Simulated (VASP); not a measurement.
# EuNiH3 (Pm-3m) in VASP: single point with PBE

Aim: the single point of EuNiH3 with PBE.

Program: VASP 6.6.1. These are calculated values, not measurements. Logs are shortened: lines on timing, memory, paths and dates and some standing lists are left out, and cuts for length are marked.

### Step 1. The structure

It takes space group Pm-3m (No. 221, cubic). The conventional cell has a = 3.773 Å, b = 3.773 Å, c = 3.773 Å, α = 90.00°, β = 90.00°, γ = 90.00°. Ni (site symmetry m-3m) is surrounded by 6 H at 1.89 Å. H (site symmetry 4/mmm) has 2 Ni at 1.89 Å as nearest neighbours. Around Eu (site symmetry m-3m) lie 12 H at 2.67 Å.

The cell was built by a generator and needn't be a form met in nature.

### Step 2. Single point, PBE, collinear spin, typed start

INCAR

```
SYSTEM = EuNiH3
PREC = Accurate ; ENCUT = 520
EDIFF = 1E-6 ; ISMEAR = 0
SIGMA = 0.017 ; LREAL = .FALSE.
LASPH = .TRUE. ; NELM = 150
ALGO = Fast ; ISIF = 2
LWAVE = .FALSE. ; LCHARG = .TRUE.
ISPIN = 2 ; MAGMOM = 2 0 0 0 7
LORBIT = 11 ; LMAXMIX = 6
GGA = PE ; LELF = .TRUE.
LVHAR = .TRUE. ; NBANDS = 27
```

KPOINTS

```
regular mesh
0
G
  6 6 6
  0 0 0
```

POSCAR

```
EuNiH3
1.0
    3.7727579300      0.0000000000      0.0000000000
    0.0000000000      3.7727579300      0.0000000000
    0.0000000000      0.0000000000      3.7727579300
Ni H Eu
1 3 1
Direct
    0.0000000000      0.0000000000      0.0000000000
    0.5000000000      0.0000000000      0.0000000000
    0.0000000000      0.5000000000      0.0000000000
    0.0000000000      0.0000000000      0.5000000000
    0.5000000000      0.5000000000      0.5000000000
```

Potentials or basis: VASP PAW PBE potentials, release 64 (Ni, H, Eu).

Started as:

```console
> cat potpaw_PBE.64/Ni/POTCAR potpaw_PBE.64/H/POTCAR potpaw_PBE.64/Eu/POTCAR > POTCAR
> mpirun -np 1 vasp_std > vasp.out
```

OUTCAR:

```text
SYSTEM = EuNiH3
   PREC = Accurate
   ENCUT = 520
   EDIFF = 1E-6
   ISMEAR = 0
   LREAL = .FALSE.
   LASPH = .TRUE.
   NELM = 150
   ISIF = 2
   ISPIN = 2
   LORBIT = 11
   GGA = PE

 ion  position               nearest neighbor table
   1  0.000  0.000  0.000-   2 1.89   3 1.89   4 1.89   4 1.89   3 1.89   2 1.89   5 3.27   5 3.27
                             5 3.27   5 3.27   5 3.27   5 3.27   5 3.27   5 3.27
   2  0.500  0.000  0.000-   1 1.89   1 1.89
   3  0.000  0.500  0.000-   1 1.89   1 1.89
   4  0.000  0.000  0.500-   1 1.89   1 1.89
   5  0.500  0.500  0.500-   1 3.27   1 3.27   1 3.27   1 3.27   1 3.27   1 3.27   1 3.27   1 3.27

  LATTYP: Found a simple cubic cell.
 ALAT       =     3.7727579300

  Lattice vectors:

 A1 = (   3.7727579300,   0.0000000000,   0.0000000000)
 A2 = (   0.0000000000,   3.7727579300,   0.0000000000)
 A3 = (   0.0000000000,   0.0000000000,   3.7727579300)

Analysis of symmetry for initial positions (statically):
=====================================================================
 Subroutine PRICEL returns:
 Original cell was already a primitive cell.

 Routine SETGRP: Setting up the symmetry group for a
 simple cubic supercell.

 Subroutine GETGRP returns: Found 48 space group operations
 (whereof 48 operations were pure point group operations)
 out of a pool of 48 trial point group operations.

The static configuration has the point symmetry O_h .

Analysis of symmetry for dynamics (positions and initial velocities):
=====================================================================
 Subroutine PRICEL returns:
 Original cell was already a primitive cell.

 Routine SETGRP: Setting up the symmetry group for a
 simple cubic supercell.

 Subroutine GETGRP returns: Found 48 space group operations
 (whereof 48 operations were pure point group operations)
 out of a pool of 48 trial point group operations.

The dynamic configuration has the point symmetry O_h .

Analysis of structural, dynamic, and magnetic symmetry:
=====================================================================
 Subroutine PRICEL returns:
 Original cell was already a primitive cell.

 Routine SETGRP: Setting up the symmetry group for a
 simple cubic supercell.

 Subroutine GETGRP returns: Found 48 space group operations
 (whereof 48 operations were pure point group operations)
 out of a pool of 48 trial point group operations.

The overall configuration has the point symmetry O_h .

 Subroutine INISYM returns: Found 48 space group operations
 (whereof 48 operations are pure point group operations),
 and found     1 'primitive' translations

----------------------------------------------------------------------------------------

                                     Primitive cell

  volume of cell :      53.7003

  direct lattice vectors                    reciprocal lattice vectors
     3.772757930  0.000000000  0.000000000     0.265058087  0.000000000  0.000000000
     0.000000000  3.772757930  0.000000000     0.000000000  0.265058087  0.000000000
     0.000000000  0.000000000  3.772757930     0.000000000  0.000000000  0.265058087

  length of vectors
     3.772757930  3.772757930  3.772757930     0.265058087  0.265058087  0.265058087

  position of ions in fractional coordinates (direct lattice)
     0.000000000  0.000000000  0.000000000
     0.500000000  0.000000000  0.000000000
     0.000000000  0.500000000  0.000000000
     0.000000000  0.000000000  0.500000000
     0.500000000  0.500000000  0.500000000

  ion indices of the primitive-cell ions
   primitive index   ion index
                 1           1
                 2           2
                 3           3
                 4           4
                 5           5

----------------------------------------------------------------------------------------

 KPOINTS: regular mesh

[... 24 lines left out ...]
  0.000000  0.000000  0.000000      1.000000
  0.166667  0.000000  0.000000      6.000000
  0.333333  0.000000  0.000000      6.000000
  0.500000  0.000000  0.000000      3.000000
  0.166667  0.166667  0.000000     12.000000
  0.333333  0.166667  0.000000     24.000000
[... 12 lines left out ...]
  0.500000  0.500000  0.333333      6.000000
  0.500000  0.500000  0.500000      1.000000
   k-points           NKPTS =     20   k-points in BZ     NKDIM =     20   number of bands    NBANDS=     27
   number of dos      NEDOS =    301   number of ions     NIONS =      5
   total plane-waves  NPLWV =  21952
   dimension x,y,z NGX =    28 NGY =   28 NGZ =   28
   dimension x,y,z NGXF=    56 NGYF=   56 NGZF=   56
   ions per type =               1   3   1
   NGX,Y,Z   is equivalent  to a cutoff of  12.34, 12.34, 12.34 a.u.
   NGXF,Y,Z  is equivalent  to a cutoff of  24.68, 24.68, 24.68 a.u.
 SYSTEM =  EuNiH3
   PREC   = accura    normal or accurate (medium, high low for compatibility)
   ISTART =      0    job   : 0-new  1-cont  2-samecut
   ICHARG =      2    charge: 1-file 2-atom 10-const
   ISPIN  =      2    spin polarized calculation?
   LNONCOLLINEAR =      F non collinear calculations
   LSORBIT =      F    spin-orbit coupling
   LASPH  =      T    aspherical Exc in radial PAW
   ENCUT  =  520.0 eV  38.22 Ry    6.18 a.u.   7.01  7.01  7.01*2*pi/ulx,y,z
   NELM   =    150;   NELMIN=  2; NELMDL= -5     # of ELM steps
   EDIFF  = 0.1E-05   stopping-criterion for ELM
   LREAL  =      F    real-space projection
   EDIFFG = 0.1E-04   stopping-criterion for IOM
   NSW    =      0    number of steps for IOM
   IBRION =     -1    ionic relax: 0-MD 1-quasi-New 2-CG
   NFREE  =      0    steps in history (QN), initial steepest desc. (CG)
   ISIF   =      2    stress and relaxation
   ISYM   =      2    0-nonsym 1-usesym 2-fastsym
   POTIM  = 0.5000    time-step for ionic-motion
   TEBEG  =    0.0;   TEEND  =   0.0 temperature during run
   PSTRESS=    0.0 pullay stress
   NELECT =      30.0000    total number of electrons
   NUPDOWN=      -1.0000    fix difference up-down
   EMIN   =  10.00;   EMAX   =-10.00  energy-range for DOS
   EFERMI =   0.00;   METHOD = LEGACY
   ISMEAR =     0;   SIGMA  =   0.02  broadening in eV -4-tet -1-fermi 0-gaus
   EFERMI_NEDOS =   21; number of points for ismear=-14 and -15
   IALGO  =     68    algorithm
   IMIX   =      4    mixing-type and parameters
     AMIX     =   0.40;   BMIX     =  1.00
     AMIX_MAG =   1.60;   BMIX_MAG =  1.00
  volume/ion in A,a.u.               =      10.74        72.48
  Fermi-wavevector in a.u.,A,eV,Ry     =   1.348310  2.547936 24.734560  1.817939
  Thomas-Fermi vector in A             =   2.475989
   LORBIT       =     11    0 simple, 1 ext, 2 COOP (PROOUT), +10 PAW based schemes
   GGA     = PE    functional components
   LHFCALC =     F    Hartree Fock is set to
   AEXX    =    0.0000 exact exchange contribution
   IVDW    =     0    specifies the selected vdW correction
   LEPSILON=     F    determine dielectric tensor
   LRPA    =     F    only Hartree local field effects (RPA)
 spin polarized calculation
 RMM-DIIS sequential band-by-band and
 Gauss-broadening in eV      SIGMA  =   0.02
  energy-cutoff  :      520.00
  volume of cell :       53.70
 maximum number of plane-waves:      1472
   NGX = 15   NGY = 15   NGZ = 15

 number of electron      29.9999989 magnetization       7.2408239

 Free energy of the ion-electron system (eV)
  ---------------------------------------------------
  ext. energy  EPLUGINS =         0.00000000
  ---------------------------------------------------
  free energy    TOTEN  =       -29.17694425 eV

  energy without entropy =      -29.17626333  energy(sigma->0) =      -29.17660379

 E-fermi :   4.2501     XC(G=0): -10.6411

 val. band max:        4.2445369955   @ k =   0.3333   0.1667   0.1667
 cond. band min:       4.2590392684   @ k =   0.5000   0.1667   0.1667
 fundamental gap:      0.0145022729
 Fermi energy:         4.2500800943

 spin component 1

 k-point     1 :       0.0000    0.0000    0.0000
  band No.  band energies     occupation
      1     -37.1576      1.00000
      2     -15.8067      1.00000
      3     -15.8067      1.00000
      4     -15.8067      1.00000
      5      -4.8069      1.00000
      6      -0.8541      1.00000
[... 589 lines left out ...]
     26      10.8794      0.00000
     27      10.9278      0.00000
 Fermi energy:         4.2500800943

 spin component 2

 k-point     1 :       0.0000    0.0000    0.0000
  band No.  band energies     occupation
      1     -34.0806      1.00000
      2     -13.5479      1.00000
      3     -13.5479      1.00000
      4     -13.5479      1.00000
      5      -4.5901      1.00000
      6      -0.6408      1.00000
[... 589 lines left out ...]
     26      11.8773      0.00000
     27      11.8850      0.00000

------------------------ aborting loop because EDIFF is reached ----------------------------------------

  FORCE on cell =-STRESS in cart. coord.  units (eV):
  Direction    XX          YY          ZZ          XY          YZ          ZX
  --------------------------------------------------------------------------------------
  -------------------------------------------------------------------------------------
  Total       -2.9797791     -2.9797791     -2.9797791     -0.0000000      0.0000000      0.0000000
  in kB      -88.9032886    -88.9032886    -88.9032886     -0.0000000      0.0000000      0.0000000
  external PRESSURE =     -88.9032886 kB  Pullay stress =       0.0000000 kB

 VOLUME and BASIS-vectors are now :
 -----------------------------------------------------------------------------
  energy-cutoff  :      520.00
  volume of cell :       53.70
      direct lattice vectors                 reciprocal lattice vectors
     3.772757930  0.000000000  0.000000000     0.265058087  0.000000000  0.000000000
     0.000000000  3.772757930  0.000000000     0.000000000  0.265058087  0.000000000
     0.000000000  0.000000000  3.772757930     0.000000000  0.000000000  0.265058087

 POSITION                                       TOTAL-FORCE (eV/Angst)
 -----------------------------------------------------------------------------------
      0.00000      0.00000      0.00000         0.000000      0.000000      0.000000
      1.88638      0.00000      0.00000         0.000000      0.000000      0.000000
      0.00000      1.88638      0.00000         0.000000      0.000000      0.000000
      0.00000      0.00000      1.88638         0.000000      0.000000      0.000000
      1.88638      1.88638      1.88638         0.000000      0.000000      0.000000
 -----------------------------------------------------------------------------------
    total drift:                                0.000000      0.000000      0.000000

  FREE ENERGIE OF THE ION-ELECTRON SYSTEM (eV)
  ---------------------------------------------------
  free  energy   TOTEN  =       -29.1769442493 eV

  energy  without entropy=      -29.1762633293  energy(sigma->0) =      -29.17660379

 total charge

# of ion       s       p       d       f       tot
--------------------------------------------------
    1        0.391   0.383   8.425   0.000   9.199
    2        0.493   0.013   0.000   0.000   0.506
    3        0.493   0.013   0.000   0.000   0.506
    4        0.493   0.013   0.000   0.000   0.506
    5        2.030   5.754   0.318   6.643  14.745
--------------------------------------------------
tot          3.901   6.176   8.742   6.643  25.462

 magnetization (x)

# of ion       s       p       d       f       tot
--------------------------------------------------
    1        0.002   0.021   0.210   0.000   0.233
    2       -0.007   0.001   0.000   0.000  -0.006
    3       -0.007   0.001   0.000   0.000  -0.006
    4       -0.007   0.001   0.000   0.000  -0.006
    5       -0.012  -0.108   0.089   6.613   6.581
--------------------------------------------------
tot         -0.032  -0.083   0.299   6.613   6.796
```

Wall time 2.6 min (1 thread of Intel Xeon Platinum 8375C at 2.90GHz (Ice Lake), shared host); peak memory 0.22 GiB.

Results:

```yaml
Free_energy: -29.1769 eV
Pressure: -8.9 GPa
Band_gap_on_the_k_mesh: none (metal or under the smearing width)
Net_moment: 7.24 μB per cell
Site_moments: Ni +0.23; H -0.01; Eu +6.58 μB
Valence_electrons_inside_the_program's_atomic_spheres: Ni 9.20; H 0.51; Eu 14.74
```

Caveat: spin-orbit coupling is left out, which moves the levels of the heavy elements; without U or exact exchange the f levels are misplaced, which can close gaps and shift moments and volumes.
